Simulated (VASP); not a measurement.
Computed with PBE GGA, VASP's PBE PAW potentials (set 64) (plane waves; VASP).

VASP input:

### KPOINTS
```
Regular mesh
0
Gamma
 9 9 1
```

**INCAR**
```
SYSTEM=V(100) slab
PREC=Normal; ENCUT=400; LREAL=.False.
LASPH=.True.
EDIFF=1E-6; NELM=100; NELMIN=4
ALGO=Normal; LMAXMIX=4
ISMEAR=1; SIGMA=0.1
GGA=PE
LWAVE=.False.; LCHARG=.False.; LORBIT=11
LVHAR=.True.
DIPOL=0.5 0.5 0.5
LDIPOL=.True.; IDIPOL=3
```

**POSCAR**
```
V(100) slab
1
    2.9944293428     0.0000000000     0.0000000000
    0.0000000000     2.9944293428     0.0000000000
    0.0000000000     0.0000000000    29.7960543517
V
10
Direct
  0.5000000000   0.0000000000   0.2783221319
  0.0000000000   0.5000000000   0.3218827994
  0.5000000000   0.0000000000   0.3721540509
  0.0000000000   0.5000000000   0.4242973444
  0.5000000000   0.0000000000   0.4746857139
  0.0000000000   0.5000000000   0.5253142861
  0.5000000000   0.0000000000   0.5757026556
  0.0000000000   0.5000000000   0.6278459491
  0.5000000000   1.0000000000   0.6781172006
  0.0000000000   0.5000000000   0.7216778681
```

POTCAR, in this order: V_sv (PBE.64 set). Program: vasp_std. Read from the step before: WAVECAR.

What VASP printed:

File OUTCAR:
```
 ion  position               nearest neighbor table
   1  0.500  0.000  0.278-   2 2.48   2 2.48   2 2.48   2 2.48   3 2.80
   2  0.000  0.500  0.322-   1 2.48   1 2.48   1 2.48   1 2.48   3 2.59   3 2.59   3 2.59   3 2.59
  LATTYP: Found a simple tetragonal cell.
 ALAT       =     2.9944293428
 C/A-ratio  =     9.9504950495
 Subroutine PRICEL returns:
 Original cell was already a primitive cell.
 Subroutine GETGRP returns: Found 16 space group operations
The static configuration has the point symmetry D_2d.
 The point group associated with its full space group is D_4h.
The dynamic configuration has the point symmetry D_2d.
 Subroutine INISYM returns: Found 16 space group operations
 Subroutine IBZKPT returns following result:
 Found     15 irreducible k-points:

 Following reciprocal coordinates:
            Coordinates               Weight
  0.000000  0.000000  0.000000      1.000000
  0.111111  0.000000  0.000000      4.000000
  0.222222  0.000000  0.000000      4.000000
  0.333333  0.000000  0.000000      4.000000
  0.444444  0.000000  0.000000      4.000000
  0.111111  0.111111  0.000000      4.000000
  0.222222  0.111111  0.000000      8.000000
...
```

OSZICAR:
```
       N       E                     dE             d eps       ncg     rms          rms(c)
DAV:   1    -0.871868519146E+02   -0.87187E+02   -0.12566E-02  3300   0.590E-01    0.536E-01
DAV:   2    -0.879406844847E+02   -0.75383E+00   -0.23186E+00  3178   0.788E+00    0.103E+01
DAV:   3    -0.871693441039E+02    0.77134E+00   -0.24471E+00  3272   0.599E+00    0.329E-01
DAV:   4    -0.871824638956E+02   -0.13120E-01   -0.34906E-02  3034   0.913E-01    0.272E-01
DAV:   5    -0.871825933417E+02   -0.12945E-03   -0.69164E-03  3114   0.567E-01    0.154E-01
DAV:   6    -0.871825403089E+02    0.53033E-04   -0.59205E-04  3004   0.153E-01    0.110E-01
DAV:   7    -0.871825349425E+02    0.53664E-05   -0.23483E-04  3060   0.895E-02    0.101E-01
DAV:   8    -0.871824612571E+02    0.73685E-04   -0.13665E-04  3082   0.775E-02    0.444E-02
DAV:   9    -0.871824656894E+02   -0.44322E-05   -0.48719E-06  2370   0.137E-02    0.473E-02
DAV:  10    -0.871824598584E+02    0.58310E-05   -0.10004E-05  2500   0.203E-02    0.393E-02
DAV:  11    -0.871824548186E+02    0.50397E-05   -0.83648E-06  2424   0.149E-02    0.259E-02
DAV:  12    -0.871824512346E+02    0.35841E-05   -0.12108E-05  2504   0.197E-02    0.791E-03
DAV:  13    -0.871824519042E+02   -0.66964E-06   -0.11721E-06  1754   0.605E-03
   1 F= -.87182452E+02 E0= -.87181304E+02  d E =-.344351E-02
```

### OUTCAR
```
------------------------ aborting loop because EDIFF is reached ----------------------------------------
  FORCE on cell =-STRESS in cart. coord.  units (eV):
  Direction    XX          YY          ZZ          XY          YZ          ZX
  --------------------------------------------------------------------------------------
  Total       -3.1552748     -3.1552748     -2.2375146      0.0000000      0.0000000      0.0000000
  in kB      -18.9217316    -18.9217316    -13.4180551      0.0000000      0.0000000      0.0000000
  external PRESSURE =     -17.0871728 kB  Pullay stress =       0.0000000 kB
  volume of cell :      267.17
      direct lattice vectors                 reciprocal lattice vectors
     2.994429343  0.000000000  0.000000000     0.333953447  0.000000000  0.000000000
     0.000000000  2.994429343  0.000000000     0.000000000  0.333953447  0.000000000
     0.000000000  0.000000000 29.796054352     0.000000000  0.000000000  0.033561491
 POSITION                                       TOTAL-FORCE (eV/Angst)
 -----------------------------------------------------------------------------------
      1.49721      0.00000      8.29290         0.000000     -0.000000      0.024040
      0.00000      1.49721      9.59084        -0.000000     -0.000000      0.023930
      1.49721      0.00000     11.08872        -0.000000     -0.000000      0.028467
      0.00000      1.49721     12.64239         0.000000      0.000000      0.011246
      1.49721      0.00000     14.14376        -0.000000      0.000000     -0.008406
      0.00000      1.49721     15.65229        -0.000000     -0.000000      0.008406
      1.49721      0.00000     17.15367        -0.000000     -0.000000     -0.011246
      0.00000      1.49721     18.70733         0.000000     -0.000000     -0.028467
      1.49721      0.00000     20.20522        -0.000000     -0.000000     -0.023930
      0.00000      1.49721     21.50315        -0.000000     -0.000000     -0.024040
 -----------------------------------------------------------------------------------
    total drift:                                0.000000      0.000000     -0.000000
  FREE ENERGIE OF THE ION-ELECTRON SYSTEM (eV)
  ---------------------------------------------------
  free  energy   TOTEN  =       -87.1824519042 eV

  energy  without entropy=      -87.1790083988  energy(sigma->0) =      -87.18130407

 total charge

# of ion       s       p       d       tot
------------------------------------------
    1        2.346   6.129   3.085  11.560
    2        2.359   6.230   3.166  11.755
    3        2.336   6.231   3.062  11.629
    4        2.337   6.222   3.062  11.622
    5        2.340   6.217   3.097  11.653
    6        2.340   6.217   3.097  11.653
    7        2.337   6.222   3.062  11.622
    8        2.336   6.231   3.062  11.629
    9        2.359   6.230   3.166  11.755
   10        2.346   6.129   3.085  11.560
--------------------------------------------------
tot         23.438  62.057  30.944 116.439
```
(Selected blocks of OUTCAR.)

File OUTCAR:
```
 val. band max:        3.1957701017   @ k =   0.4444   0.4444   0.0000

 cond. band min:       3.2068040144   @ k =   0.2222   0.0000   0.0000


 Fermi energy:         3.2031604495

 k-point     1 :       0.0000    0.0000    0.0000
  band No.  band energies     occupation
      1     -60.9087      2.00000
      2     -60.9085      2.00000
      3     -60.5669      2.00000
      4     -60.5606      2.00000
      5     -60.4546      2.00000
      6     -60.4111      2.00000
      7     -60.3149      2.00000
      8     -60.2897      2.00000
      9     -60.2804      2.00000
     10     -60.1912      2.00000
     11     -34.8831      2.00000
     12     -34.8829      2.00000
     13     -34.7396      2.00000
     14     -34.7396      2.00000
     15     -34.7395      2.00000
     16     -34.7395      2.00000
     17     -34.5349      2.00000
     18     -34.5300      2.00000
     19     -34.4416      2.00000
     20     -34.4416      2.00000
     21     -34.4109      2.00000
     22     -34.4109      2.00000
     23     -34.4106      2.00000
     24     -34.3611      2.00000
     25     -34.2869      2.00000
     26     -34.2869      2.00000
     27     -34.2244      2.00000
     28     -34.1921      2.00000
     29     -34.1921      2.00000
     30     -34.1035      2.00000
     31     -34.0553      2.00000
     32     -34.0553      2.00000
     33     -34.0264      2.00000
     34     -33.9718      2.00000
     35     -33.9718      2.00000
     36     -33.9498      2.00000
     37     -33.9498      2.00000
     38     -33.8832      2.00000
     39     -33.8571      2.00000
     40     -33.8571      2.00000
     41      -3.2628      2.00000
     42      -2.8559      2.00000
     43      -2.1295      2.00000
     44      -1.2187      2.00000
     45      -0.3033      2.00000
     46       0.1529      2.00000
     47       0.2272      2.00000
     48       0.2565      2.00000
     49       0.4271      2.00000
     50       0.4423      2.00000
     51       0.6680      2.00000
...
```

The cell is a thin slab with vacuum, built from V (bcc): (100) face. The run is not spin-polarised, so no magnetic state was tried.
